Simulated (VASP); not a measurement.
Elastic constants (GPa) of a crystal from VASP with PBEsol GGA, VASP's PBE PAW potentials (set 64):

|  | xx | yy | zz | yz | xz | xy |
|---|---|---|---|---|---|---|
| xx | 318.5 | 177.4 | 177.4 | 0.0 | 0.0 | 0.0 |
| yy | 177.4 | 318.5 | 177.4 | 0.0 | 0.0 | 0.0 |
| zz | 177.4 | 177.4 | 318.5 | 0.0 | 0.0 | 0.0 |
| yz | 0.0 | 0.0 | 0.0 | 148.9 | 0.0 | 0.0 |
| xz | 0.0 | 0.0 | 0.0 | 0.0 | 148.9 | 0.0 |
| xy | 0.0 | 0.0 | 0.0 | 0.0 | 0.0 | 148.9 |

Finite-difference elastic constants of metals are sensitive to mesh and smearing; shear constants can be off by tens of GPa.

Task: Work out the Voigt, Reuss and Hill moduli, Young's modulus and Poisson's ratio.

Result: All eigenvalues are positive (smallest 141.1 GPa), so the crystal is stable. K_V = (C11+C22+C33+2(C12+C13+C23))/9 = (955.5 + 2×532.2)/9 = 224.4 GPa; G_V = (955.5 − 532.2 + 3×446.7)/15 = 117.6 GPa. From the compliances, K_R = 224.4 GPa and G_R = 103.1 GPa. Hill: K = 224.4 GPa, G = 110.3 GPa, E = 9KG/(3K+G) = 284.4 GPa, ν = (3K−2G)/(2(3K+G)) = 0.289. K/G = 2.03, above Pugh's 1.75; universal anisotropy A^U = 0.70.

Task: With a density of 8.70 g/cm³, what are the mean sound speeds?

Result: v_l = √((K+4G/3)/ρ) = 6.53 km/s and v_t = √(G/ρ) = 3.56 km/s. The crystal is FeCo (relaxed from the CsCl structure, space group Pm-3m), cubic.

The structure was generated: FeCo was put into the CsCl type (Pm-3m), which need not be its known phase. It was relaxed first, which changed the volume by +7 %.
